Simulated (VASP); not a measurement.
Level of theory: PBE GGA, VASP's PBE PAW potentials (set 64) (plane waves; VASP).

VASP ran on this input.

File KPOINTS:
```
Automatic mesh
0
Gamma
6 6 6
0 0 0
```

**INCAR**
```
! general
SYSTEM    =  Ta3Si
PREC      =  Accurate
ENCUT     =  300   ! plane-wave cut-off (eV)
LREAL     =  .FALSE.   ! projection in real space or not
LASPH     =  .TRUE.

! electronic loop
EDIFF     =  1E-8   ! SCF stop (eV)
NELM      =  100
ALGO      =  Normal   ! blocked Davidson
LMAXMIX   =  6   ! l cut-off of mixed one-centre charges

! smearing
ISMEAR    =  -1
SIGMA     =  0.1   ! width (eV)

! functional
GGA       =  PE   ! PBE

! ions
IBRION    =  8   ! DFPT with symmetry
NSW       =  1
ISIF      =  2

! output
LWAVE     =  .FALSE.
LCHARG    =  .FALSE.

! other
LEPSILON  =  .TRUE.
```

POSCAR:
```
Ta3Si
1
    0.0000000000     3.4777930000     3.4777930000
    3.4777930000     0.0000000000     3.4777930000
    3.4777930000     3.4777930000     0.0000000000
Si Ta
1 3
Direct
  0.0000000000   0.0000000000   0.0000000000
  0.5000000000   0.5000000000   0.5000000000
  0.2500000000   0.2500000000   0.2500000000
  0.7500000000   0.7500000000   0.7500000000
```

POTCAR, in this order: Si Ta_pv (PBE.64 set). Program: vasp_std.

What VASP printed:

File OUTCAR:
```
 ion  position               nearest neighbor table
   1  0.000  0.000  0.000-   4 3.01   4 3.01   4 3.01   3 3.01   4 3.01   3 3.01   3 3.01   3 3.01
  LATTYP: Found a face centered cubic cell.
 ALAT       =     6.9555860000
 Subroutine PRICEL returns:
 Original cell was already a primitive cell.
 Subroutine GETGRP returns: Found 48 space group operations
The static configuration has the point symmetry O_h .
The dynamic configuration has the point symmetry O_h .
 Subroutine INISYM returns: Found 48 space group operations
 Subroutine IBZKPT returns following result:
 Found     16 irreducible k-points:

 Following reciprocal coordinates:
            Coordinates               Weight
  0.000000  0.000000  0.000000      1.000000
  0.166667  0.000000  0.000000      8.000000
  0.333333  0.000000  0.000000      8.000000
  0.500000  0.000000  0.000000      4.000000
  0.166667  0.166667  0.000000      6.000000
  0.333333  0.166667  0.000000     24.000000
  0.500000  0.166667  0.000000     24.000000
 -0.333333  0.166667  0.000000     24.000000
 -0.166667  0.166667  0.000000     12.000000
  0.333333  0.333333  0.000000      6.000000
...
```

OSZICAR:
```
...
RMM:   3    -0.559293518370E+03   -0.18344E+02   -0.18873E+01  2145   0.461E+00    0.228E+00
RMM:   4    -0.557858808755E+03    0.14347E+01    0.24891E+00  2473   0.321E+00    0.886E-01
RMM:   5    -0.558923966263E+03   -0.10652E+01   -0.71139E+00  2142   0.102E+00    0.350E-01
RMM:   6    -0.558086158350E+03    0.83781E+00    0.18785E+00  2516   0.396E-01    0.104E-01
RMM:   7    -0.558352021778E+03   -0.26586E+00   -0.83275E-01  2238   0.113E-01    0.350E-02
RMM:   8    -0.558267655289E+03    0.84366E-01    0.24631E-02  2452   0.443E-02    0.148E-02
RMM:   9    -0.558282389266E+03   -0.14734E-01   -0.85523E-02  2367   0.187E-02    0.447E-03
RMM:  10    -0.558274250988E+03    0.81383E-02   -0.24136E-03  2393   0.697E-03    0.178E-03
RMM:  11    -0.558275222196E+03   -0.97121E-03   -0.91137E-03  2436   0.329E-03    0.512E-04
RMM:  12    -0.558274206369E+03    0.10158E-02    0.17758E-03  2424   0.150E-03    0.191E-04
RMM:  13    -0.558274239757E+03   -0.33388E-04    0.28094E-04  2685   0.807E-04    0.499E-05
RMM:  14    -0.558274374974E+03   -0.13522E-03   -0.38846E-04  1897   0.430E-04    0.319E-05
RMM:  15    -0.558274310245E+03    0.64730E-04   -0.46527E-04  1712   0.404E-04    0.235E-05
RMM:  16    -0.558274273693E+03    0.36552E-04    0.17592E-04   958   0.366E-04    0.544E-06
 Linear response to external field, progress :
  Direction:   3
       N       E                     dE             d eps       ncg     rms          rms(c)
RMM:   1     0.127119260082E+03    0.12712E+03    0.17900E+03  2437   0.193E+01
RMM:   2    -0.540957530695E+03   -0.66808E+03    0.15141E+02  2356   0.400E+00    0.452E+00
RMM:   3    -0.559303451209E+03   -0.18346E+02   -0.18999E+01  2141   0.461E+00    0.228E+00
RMM:   4    -0.557866687449E+03    0.14368E+01    0.23822E+00  2476   0.322E+00    0.888E-01
RMM:   5    -0.559040193858E+03   -0.11735E+01   -0.82970E+00  2140   0.103E+00    0.350E-01
RMM:   6    -0.558040176258E+03    0.10000E+01    0.21755E+00  2517   0.400E-01    0.106E-01
RMM:   7    -0.558352455308E+03   -0.31228E+00   -0.78427E-01  2239   0.115E-01    0.367E-02
RMM:   8    -0.558262341126E+03    0.90114E-01    0.87625E-02  2448   0.470E-02    0.153E-02
RMM:   9    -0.558277815511E+03   -0.15474E-01   -0.68746E-02  2356   0.201E-02    0.453E-03
RMM:  10    -0.558271113827E+03    0.67017E-02    0.22728E-03  2402   0.731E-03    0.188E-03
RMM:  11    -0.558271779310E+03   -0.66548E-03   -0.77560E-03  2428   0.326E-03    0.508E-04
RMM:  12    -0.558270928102E+03    0.85121E-03    0.27988E-03  2434   0.149E-03    0.200E-04
RMM:  13    -0.558271027927E+03   -0.99825E-04    0.16476E-04  2648   0.831E-04    0.582E-05
RMM:  14    -0.558271125749E+03   -0.97821E-04   -0.17697E-04  2051   0.442E-04    0.304E-05
RMM:  15    -0.558271095283E+03    0.30465E-04   -0.53715E-04  1524   0.398E-04    0.217E-05
RMM:  16    -0.558271065493E+03    0.29791E-04    0.23290E-06   961   0.364E-04    0.450E-06
 Linear response DOF=           3
 Linear response progress:
  Degree of freedom:   1/  3
       N       E                     dE             d eps       ncg     rms          rms(c)
RMM:   1    -0.196857188094E-01   -0.19686E-01    0.41290E-02  2660   0.749E-01
RMM:   2    -0.189428915893E-01    0.74283E-03   -0.34992E-03  2138   0.190E-01    0.632E-02
RMM:   3    -0.189806834855E-01   -0.37792E-04   -0.29683E-04  2039   0.729E-02    0.348E-02
RMM:   4    -0.190386800150E-01   -0.57997E-04   -0.97238E-05  2263   0.428E-02    0.106E-02
RMM:   5    -0.190197794417E-01    0.18901E-04   -0.14264E-05  2284   0.131E-02    0.370E-03
RMM:   6    -0.190183970022E-01    0.13824E-05   -0.11677E-06  2358   0.399E-03    0.131E-03
RMM:   7    -0.190170777895E-01    0.13192E-05   -0.24613E-07  2370   0.128E-03    0.442E-04
RMM:   8    -0.190178720356E-01   -0.79425E-06   -0.12479E-07  2503   0.492E-04    0.143E-04
RMM:   9    -0.190179409551E-01   -0.68919E-07    0.10272E-07  2247   0.180E-04    0.394E-05
RMM:  10    -0.190180892734E-01   -0.14832E-06    0.71717E-08  2358   0.664E-05    0.131E-05
RMM:  11    -0.190181359975E-01   -0.46724E-07    0.10527E-07  2501   0.276E-05    0.489E-06
RMM:  12    -0.190181291789E-01    0.68186E-08    0.44508E-08  2494   0.131E-05    0.140E-06
 Linear response progress:
  Degree of freedom:   2/  3
       N       E                     dE             d eps       ncg     rms          rms(c)
RMM:   1    -0.156098901768E+00   -0.15610E+00    0.13367E+01  1483   0.236E+01
RMM:   2    -0.189219319822E+00   -0.33120E-01   -0.44131E-02  2125   0.137E+00    0.174E-01
RMM:   3    -0.189204548386E+00    0.14771E-04   -0.83692E-03  2345   0.318E-01    0.104E-01
RMM:   4    -0.189177100672E+00    0.27448E-04   -0.12893E-03  2413   0.142E-01    0.352E-02
RMM:   5    -0.189151359038E+00    0.25742E-04   -0.14149E-04  2487   0.378E-02    0.152E-02
RMM:   6    -0.189068065030E+00    0.83294E-04   -0.21173E-05  2408   0.180E-02    0.195E-03
RMM:   7    -0.189073381763E+00   -0.53167E-05   -0.53574E-06  2444   0.577E-03    0.939E-04
RMM:   8    -0.189076994518E+00   -0.36128E-05   -0.19898E-06  2442   0.318E-03    0.317E-04
RMM:   9    -0.189075387825E+00    0.16067E-05   -0.66812E-07  2393   0.133E-03    0.110E-04
RMM:  10    -0.189075063571E+00    0.32425E-06   -0.41947E-07  2626   0.674E-04    0.496E-05
RMM:  11    -0.189075180475E+00   -0.11690E-06   -0.23471E-07  2512   0.379E-04    0.326E-05
RMM:  12    -0.189075172655E+00    0.78200E-08   -0.13807E-07  2501   0.282E-04    0.118E-05
RMM:  13    -0.189075168594E+00    0.40607E-08   -0.76447E-08  2698   0.185E-04    0.421E-06
 Linear response progress:
  Degree of freedom:   3/  3
       N       E                     dE             d eps       ncg     rms          rms(c)
RMM:   1    -0.157797877778E+00   -0.15780E+00    0.13181E+01  2061   0.265E+01
RMM:   2    -0.190844664615E+00   -0.33047E-01   -0.45663E-02  3115   0.160E+00    0.112E-01
RMM:   3    -0.190856072172E+00   -0.11408E-04   -0.85309E-03  3545   0.337E-01    0.648E-02
RMM:   4    -0.190649895749E+00    0.20618E-03   -0.12473E-03  3990   0.129E-01    0.386E-02
RMM:   5    -0.190501931970E+00    0.14796E-03   -0.22844E-04  3787   0.550E-02    0.281E-02
RMM:   6    -0.190371034570E+00    0.13090E-03   -0.59256E-05  3784   0.305E-02    0.108E-02
RMM:   7    -0.190256594186E+00    0.11444E-03   -0.15989E-05  3928   0.145E-02    0.367E-03
RMM:   8    -0.190236116953E+00    0.20477E-04   -0.54263E-06  3778   0.492E-03    0.106E-03
RMM:   9    -0.190233368861E+00    0.27481E-05   -0.36962E-06  3882   0.285E-03    0.336E-04
RMM:  10    -0.190234515676E+00   -0.11468E-05   -0.24865E-06  4054   0.121E-03    0.183E-04
RMM:  11    -0.190235344343E+00   -0.82867E-06   -0.15397E-06  4046   0.723E-04    0.475E-05
RMM:  12    -0.190235551246E+00   -0.20690E-06   -0.10921E-06  4079   0.433E-04    0.310E-05
RMM:  13    -0.190235628306E+00   -0.77060E-07   -0.75568E-07  4022   0.311E-04    0.197E-05
RMM:  14    -0.190235689563E+00   -0.61257E-07   -0.51348E-07  3992   0.233E-04    0.153E-05
RMM:  15    -0.190235721188E+00   -0.31625E-07   -0.37941E-07  4066   0.183E-04    0.630E-06
RMM:  16    -0.190235771324E+00   -0.50137E-07   -0.26111E-07  4397   0.141E-04    0.311E-06
RMM:  17    -0.190235759802E+00    0.11523E-07   -0.19505E-07  3823   0.107E-04    0.531E-06
RMM:  18    -0.190235766678E+00   -0.68766E-08   -0.13921E-07  4179   0.882E-05    0.577E-06
RMM:  19    -0.190235760783E+00    0.58953E-08   -0.10034E-07  3801   0.756E-05    0.111E-05
RMM:  20    -0.190235782550E+00   -0.21767E-07   -0.74238E-08  4787   0.716E-05    0.603E-06
RMM:  21    -0.190235788502E+00   -0.59522E-08   -0.52180E-08  4227   0.578E-05    0.599E-06
 Linear response finished
```

OUTCAR:
```
------------------------ aborting loop because EDIFF is reached ----------------------------------------

 HEAD OF MICROSCOPIC STATIC DIELECTRIC TENSOR (INDEPENDENT PARTICLE, excluding Hartree and local field effects)
 ------------------------------------------------------
        2401.039840     0.000000    -0.000000
          -0.000000  2401.039840    -0.000000
           0.000000     0.000000  2401.039840
 ------------------------------------------------------

 MACROSCOPIC STATIC DIELECTRIC TENSOR (including local field effects in DFT)
 ------------------------------------------------------
        2400.725320     0.000000    -0.000000
           0.000000  2400.725320    -0.000000
           0.000000     0.000000  2400.725320
 ------------------------------------------------------

 PIEZOELECTRIC TENSOR (including local field effects)  for field in x, y, z        (e  Angst)
          XX          YY          ZZ          XY          YZ          ZX
  --------------------------------------------------------------------------------
  x     0.00000     0.00000     0.00000     0.00000     0.00000     0.00000
  y     0.00000     0.00000     0.00000     0.00000     0.00000     0.00000
  z     0.00000     0.00000     0.00000     0.00000     0.00000     0.00000

 PIEZOELECTRIC TENSOR (including local field effects)  for field in x, y, z        (C/m^2)
          XX          YY          ZZ          XY          YZ          ZX
  --------------------------------------------------------------------------------
  x     0.00000     0.00000     0.00000     0.00000     0.00000     0.00000
  y     0.00000     0.00000     0.00000     0.00000     0.00000     0.00000
  z     0.00000     0.00000     0.00000     0.00000     0.00000     0.00000

 BORN EFFECTIVE CHARGES (including local field effects) (in |e|, cummulative output)
 ---------------------------------------------------------------------------------
 ion    1
    1     4.01233    -0.00000    -0.00000
    2    -0.00000     4.01233    -0.00000
    3     0.00000    -0.00000     4.01233
 ion    2
    1    -1.05370     0.00000    -0.00000
    2     0.00000    -1.05370    -0.00000
    3    -0.00000    -0.00000    -1.05370
 ion    3
    1    -1.47931    -0.00000    -0.00000
    2     0.00000    -1.47931    -0.00000
    3    -0.00000     0.00000    -1.47931
 ion    4
    1    -1.47931    -0.00000     0.00000
    2     0.00000    -1.47931    -0.00000
    3     0.00000     0.00000    -1.47931

   1 f  =    3.671390 THz    23.068026 2PiTHz  122.464399 cm-1    15.183644 meV
             X         Y         Z           dx          dy          dz
      0.000000  0.000000  0.000000     0.062512   -0.586681    0.000000
      3.477793  3.477793  3.477793     0.060761   -0.570256    0.000000
      1.738897  1.738897  1.738897    -0.042580    0.399617   -0.000000
      5.216690  5.216690  5.216690    -0.042580    0.399617   -0.000000

   2 f  =    3.671390 THz    23.068026 2PiTHz  122.464399 cm-1    15.183644 meV
             X         Y         Z           dx          dy          dz
      0.000000  0.000000  0.000000    -0.000000    0.000000    0.590002
      3.477793  3.477793  3.477793    -0.000000    0.000000    0.573484
      1.738897  1.738897  1.738897     0.000000   -0.000000   -0.401879
      5.216690  5.216690  5.216690     0.000000   -0.000000   -0.401879

   3 f  =    3.671390 THz    23.068026 2PiTHz  122.464399 cm-1    15.183644 meV
             X         Y         Z           dx          dy          dz
      0.000000  0.000000  0.000000     0.586681    0.062512   -0.000000
      3.477793  3.477793  3.477793     0.570256    0.060761    0.000000
      1.738897  1.738897  1.738897    -0.399617   -0.042580   -0.000000
      5.216690  5.216690  5.216690    -0.399617   -0.042580    0.000000

   4 f  =    2.381985 THz    14.966452 2PiTHz   79.454463 cm-1     9.851093 meV
             X         Y         Z           dx          dy          dz
      0.000000  0.000000  0.000000    -0.712876   -0.282318   -0.122308
      3.477793  3.477793  3.477793     0.547274    0.216735    0.093896
      1.738897  1.738897  1.738897    -0.132808   -0.052595   -0.022786
      5.216690  5.216690  5.216690    -0.132808   -0.052595   -0.022786

   5 f  =    2.381985 THz    14.966452 2PiTHz   79.454463 cm-1     9.851093 meV
             X         Y         Z           dx          dy          dz
      0.000000  0.000000  0.000000    -0.290505    0.719290    0.032914
      3.477793  3.477793  3.477793     0.223020   -0.552198   -0.025268
      1.738897  1.738897  1.738897    -0.054121    0.134003    0.006132
      5.216690  5.216690  5.216690    -0.054121    0.134003    0.006132

   6 f  =    2.381985 THz    14.966452 2PiTHz   79.454463 cm-1     9.851093 meV
             X         Y         Z           dx          dy          dz
      0.000000  0.000000  0.000000     0.101338    0.075981   -0.766036
      3.477793  3.477793  3.477793    -0.077797   -0.058330    0.588085
      1.738897  1.738897  1.738897     0.018879    0.014155   -0.142711
      5.216690  5.216690  5.216690     0.018879    0.014155   -0.142711

   7 f/i=    0.004633 THz     0.029108 2PiTHz    0.154529 cm-1     0.019159 meV
             X         Y         Z           dx          dy          dz
      0.000000  0.000000  0.000000     0.013372    0.170531   -0.140656
      3.477793  3.477793  3.477793     0.033933    0.432742   -0.356931
      1.738897  1.738897  1.738897     0.034027    0.433942   -0.357920
      5.216690  5.216690  5.216690     0.034027    0.433942   -0.357920

   8 f/i=    0.004633 THz     0.029108 2PiTHz    0.154529 cm-1     0.019159 meV
             X         Y         Z           dx          dy          dz
      0.000000  0.000000  0.000000    -0.011715   -0.140168   -0.171053
      3.477793  3.477793  3.477793    -0.029729   -0.355693   -0.434068
      1.738897  1.738897  1.738897    -0.029811   -0.356679   -0.435271
      5.216690  5.216690  5.216690    -0.029811   -0.356679   -0.435271

   9 f/i=    0.004633 THz     0.029108 2PiTHz    0.154529 cm-1     0.019159 meV
             X         Y         Z           dx          dy          dz
      0.000000  0.000000  0.000000    -0.220743    0.017769    0.000558
      3.477793  3.477793  3.477793    -0.560162    0.045091    0.001415
      1.738897  1.738897  1.738897    -0.561715    0.045216    0.001419
...
```
(Selected blocks of OUTCAR.)

The run gives a metal, for which LEPSILON is not meant: a metal screens a static field completely, so the printed dielectric tensor and Born charges are artefacts and not properties of the crystal.

The structure was generated: Ta3Si was put into an ordered model structure, which need not be its known phase. The cell was not relaxed at this level and is strongly stretched (pressure about -27 GPa), so the phonon frequencies are not those of the equilibrium volume. The last three modes, cut from the list above, are optical and slightly imaginary (5.7i cm-1). The run is one of a series of settings (EDIFF = 1E-8, IBRION = 8, LEPSILON = .TRUE., NSW = 1 against the base run), some of them coarse on purpose. The electron count is odd and the run is not spin-polarised, which forces a metal.
